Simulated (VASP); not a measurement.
# SrICl in VASP: single point with PBE+D3(BJ)

Aim: the single point of SrICl with PBE+D3(BJ).

Program: VASP 6.6.1. These are calculated values, not measurements. Logs are shortened: lines on timing, memory, paths and dates and some standing lists are left out, and cuts for length are marked.

## Step 1: The cell of the first run

The cell holds a slab with vacuum, 6 atoms: a = 4.561 Å, b = 4.561 Å, c = 27.403 Å, α = 90.00°, β = 90.00°, γ = 120.00°.

## Step 2: Single point, PBE+D3(BJ)

File INCAR:

```
SYSTEM = SrICl
ALGO = Normal ; DIPOL = 0.5 0.5 0.504
EDIFF = 1E-7 ; ENCUT = 520
GGA = PE ; IDIPOL = 3
ISIF = 2 ; ISMEAR = -1
IVDW = 12 ; LASPH = .True.
LCHARG = .True. ; LDIPOL = .True.
LELF = .True. ; LREAL = .False.
LVACPOTAV = .True. ; LVHAR = .True.
LWAVE = .False. ; NBANDS = 33
NELM = 100 ; PREC = Accurate
SIGMA = 0.05
```

File KPOINTS:

```
k-points
0
Gamma
  12 12 1
  0 0 0
```

File POSCAR:

```
SrICl
1.0
    4.5609539516      0.0000000000      0.0000000000
   -2.2804769758      3.9499019876      0.0000000000
    0.0000000000      0.0000000000     27.4031543806
I Sr Cl
2 2 2
Direct
    0.6666666667      0.3333333333      0.3284293434
    0.0000000000      0.0000000000      0.5543476705
    0.0000000000      0.0000000000      0.3986152414
    0.3333333333      0.6666666667      0.6240356841
    0.3333333333      0.6666666667      0.4452228742
    0.6666666667      0.3333333333      0.6715706566
```

Potentials or basis: VASP PAW PBE potentials, release 64 (I, Sr_sv, Cl).

Command:

```sh
> cat potpaw_PBE.64/I/POTCAR potpaw_PBE.64/Sr_sv/POTCAR potpaw_PBE.64/Cl/POTCAR > POTCAR
> mpirun -np 1 vasp_std > vasp.out
```

OUTCAR:

```text
SYSTEM = SrICl
   EDIFF = 1E-7
   ENCUT = 520
   GGA = PE
   ISIF = 2
   ISMEAR = -1
   IVDW = 12
   LASPH = .True.
   LREAL = .False.
   NELM = 100
   PREC = Accurate
 IVDW          = 12

 ion  position               nearest neighbor table
   1  0.667  0.333  0.328-   3 3.26   3 3.26   3 3.26
   2  0.000  0.000  0.554-   4 3.25   4 3.25   4 3.25   3 4.27
   3  0.000  0.000  0.399-   5 2.93   5 2.93   5 2.93   1 3.26   1 3.26   1 3.26   2 4.27
   4  0.333  0.667  0.624-   6 2.94   6 2.94   6 2.94   2 3.25   2 3.25   2 3.25
   5  0.333  0.667  0.445-   3 2.93   3 2.93   3 2.93
   6  0.667  0.333  0.672-   4 2.94   4 2.94   4 2.94

  LATTYP: Found a hexagonal cell.
 ALAT       =     4.5609539516
 C/A-ratio  =     6.0082067636

  Lattice vectors:

 A1 = (   4.5609539516,   0.0000000000,   0.0000000000)
 A2 = (  -2.2804769758,   3.9499019876,   0.0000000000)
 A3 = (   0.0000000000,   0.0000000000,  27.4031543806)

Analysis of symmetry for initial positions (statically):
=====================================================================
 Subroutine PRICEL returns:
 Original cell was already a primitive cell.

 Routine SETGRP: Setting up the symmetry group for a
 hexagonal supercell.

 Subroutine GETGRP returns: Found  6 space group operations
 (whereof  6 operations were pure point group operations)
 out of a pool of 24 trial point group operations.

The static configuration has the point symmetry C_3v.

Analysis of symmetry for dynamics (positions and initial velocities):
=====================================================================
 Subroutine PRICEL returns:
 Original cell was already a primitive cell.

 Routine SETGRP: Setting up the symmetry group for a
 hexagonal supercell.

 Subroutine GETGRP returns: Found  6 space group operations
 (whereof  6 operations were pure point group operations)
 out of a pool of 24 trial point group operations.

The dynamic configuration has the point symmetry C_3v.

 Subroutine INISYM returns: Found  6 space group operations
 (whereof  6 operations are pure point group operations),
 and found     1 'primitive' translations

----------------------------------------------------------------------------------------

                                     Primitive cell
[... 94 lines left out ...]
   LREAL  =      F    real-space projection
   EDIFFG = 0.1E-05   stopping-criterion for IOM
   NSW    =      0    number of steps for IOM
   IBRION =     -1    ionic relax: 0-MD 1-quasi-New 2-CG
   NFREE  =      0    steps in history (QN), initial steepest desc. (CG)
   ISIF   =      2    stress and relaxation
   ISYM   =      2    0-nonsym 1-usesym 2-fastsym
   POTIM  = 0.5000    time-step for ionic-motion
   TEBEG  =    0.0;   TEEND  =   0.0 temperature during run
   PSTRESS=    0.0 pullay stress
   NELECT =      48.0000    total number of electrons
   NUPDOWN=      -1.0000    fix difference up-down
   EMIN   =  10.00;   EMAX   =-10.00  energy-range for DOS
   EFERMI =   0.00;   METHOD = LEGACY
   ISMEAR =    -1;   SIGMA  =   0.05  broadening in eV -4-tet -1-fermi 0-gaus
   EFERMI_NEDOS =   21; number of points for ismear=-14 and -15
   IALGO  =     38    algorithm
   IMIX   =      4    mixing-type and parameters
     AMIX     =   0.40;   BMIX     =  1.00
     AMIX_MAG =   1.60;   BMIX_MAG =  1.00
  volume/ion in A,a.u.               =      82.28       555.25
  Fermi-wavevector in a.u.,A,eV,Ry     =   0.752791  1.422569  7.710343  0.566694
  Thomas-Fermi vector in A             =   1.850082
   LORBIT       =      0    0 simple, 1 ext, 2 COOP (PROOUT), +10 PAW based schemes
   GGA     = PE    functional components
   LHFCALC =     F    Hartree Fock is set to
   AEXX    =    0.0000 exact exchange contribution
   IVDW    =    12    specifies the selected vdW correction
   LEPSILON=     F    determine dielectric tensor
   LRPA    =     F    only Hartree local field effects (RPA)
 non-spin polarized calculation
  energy-cutoff  :      520.00
  volume of cell :      493.68
 maximum number of plane-waves:     13391
 NGX is ok and might be reduce to    36
   NGX = 17   NGY = 17   NGZ =101

 number of electron      47.9999995 magnetization

 dipolmoment           0.000000      0.000000     -0.163371 electrons x Angstroem

 Free energy of the ion-electron system (eV)
  ---------------------------------------------------
  ext. energy  EPLUGINS =         0.00000000
  ---------------------------------------------------
  free energy    TOTEN  =       -22.36050655 eV

  energy without entropy =      -22.36050655  energy(sigma->0) =      -22.36050655

 E-fermi :  -1.6779     XC(G=0):  -3.8505

 val. band max:       -2.8253332371   @ k =   0.0000   0.0000   0.0000
 cond. band min:       0.6548113370   @ k =   0.0000   0.0000   0.0000
 fundamental gap:      3.4801445740
 Fermi energy:        -1.6778649154

 k-point     1 :       0.0000    0.0000    0.0000
  band No.  band energies     occupation
      1     -37.5633      2.00000
      2     -36.6298      2.00000
      3     -19.7158      2.00000
      4     -19.5463      2.00000
      5     -19.5463      2.00000
      6     -18.7894      2.00000
[... 673 lines left out ...]
     32       3.7034      0.00000
     33       3.8423      0.00000

------------------------ aborting loop because EDIFF is reached ----------------------------------------

 Edisp (eV)   -1.17953

 E8    (eV) :    -0.5562

  FORCE on cell =-STRESS in cart. coord.  units (eV):
  Direction    XX          YY          ZZ          XY          YZ          ZX
  --------------------------------------------------------------------------------------
  -------------------------------------------------------------------------------------
  Total       0.12616     0.12616     0.07942    -0.00000     0.00000     0.00000
  in kB       0.40944     0.40944     0.25774    -0.00000     0.00000     0.00000
  external pressure =        0.36 kB  Pullay stress =        0.00 kB

 VOLUME and BASIS-vectors are now :
 -----------------------------------------------------------------------------
  energy-cutoff  :      520.00
  volume of cell :      493.68
      direct lattice vectors                 reciprocal lattice vectors
     4.560953952  0.000000000  0.000000000     0.219252378  0.126585419  0.000000000
    -2.280476976  3.949901988  0.000000000     0.000000000  0.253170839  0.000000000
     0.000000000  0.000000000 27.403154381     0.000000000  0.000000000  0.036492149

 POSITION                                       TOTAL-FORCE (eV/Angst)
 -----------------------------------------------------------------------------------
      2.28048      1.31663      9.00000         0.000000      0.000000     -0.016635
      0.00000      0.00000     15.19087        -0.000000      0.000000     -0.017698
      0.00000      0.00000     10.92331        -0.000000      0.000000     -0.001242
     -0.00000      2.63327     17.10055         0.000000     -0.000000      0.000570
     -0.00000      2.63327     12.20051        -0.000000     -0.000000      0.017312
      2.28048      1.31663     18.40315         0.000000     -0.000000      0.017693
 -----------------------------------------------------------------------------------
    total drift:                               -0.000000      0.000000     -0.000166

  FREE ENERGIE OF THE ION-ELECTRON SYSTEM (eV)
  ---------------------------------------------------
  free  energy   TOTEN  =       -23.5400393878 eV

  energy  without entropy=      -23.5400393878  energy(sigma->0) =      -23.54003939

 vacuum level on the upper side and lower side of the slab         2.492         4.133
```

OSZICAR:

```text
N       E                     dE             d eps       ncg     rms          rms(c)
DAV:   1     0.389252423675E+03    0.38925E+03   -0.18262E+04  1350   0.110E+03
DAV:   2     0.310377847260E+02   -0.35821E+03   -0.34785E+03  1726   0.247E+02
DAV:   3    -0.206128269964E+02   -0.51651E+02   -0.51382E+02  1884   0.839E+01
[... 19 lines left out ...]
DAV:  23    -0.223605036492E+02   -0.29668E-05   -0.49349E-08  1180   0.566E-04    0.172E-04
DAV:  24    -0.223605048527E+02   -0.12035E-05   -0.11736E-08  1140   0.282E-04    0.175E-04
DAV:  25    -0.223605059470E+02   -0.10943E-05   -0.16810E-08  1148   0.276E-04    0.111E-04
DAV:  26    -0.223605063828E+02   -0.43572E-06   -0.70001E-09  1132   0.207E-04    0.699E-05
DAV:  27    -0.223605064855E+02   -0.10273E-06   -0.93629E-10  1132   0.115E-04    0.343E-05
DAV:  28    -0.223605065510E+02   -0.65475E-07    0.28099E-10  1074   0.856E-05
   1 F= -.23540039E+02 E0= -.23540039E+02  d E =-.156823E-10
```

Run time: 9.4 min. Hardware: 1 thread of Intel Xeon Platinum 8559C (Emerald Rapids), shared host; peak memory 0.79 GiB.

Results:

```
Free energy                : -23.5400 eV
Largest force              : 0.018 eV/Å
Band gap on the k mesh     : 3.48 eV
Dispersion energy per atom : -0.197 eV
```

Forces on the atoms (eV/Å):
```
I    0.000  0.000 -0.017
I    0.000  0.000 -0.018
Sr   0.000  0.000 -0.001
Sr   0.000  0.000  0.001
Cl   0.000  0.000  0.017
Cl   0.000  0.000  0.018
```

Levels at points of the mesh, in eV from the valence-band top:
```
           k point  band 22  band 23  band 24  band 25  band 26  band 27
(0.00, 0.00, 0.00)    -0.61     0.00     0.00     3.48     4.34     4.37
(0.50, 0.00, 0.00)    -1.18    -0.56    -0.36     3.49     4.45     5.13
```

Caveat: spin-orbit coupling is left out, which moves the levels of the heavy elements.
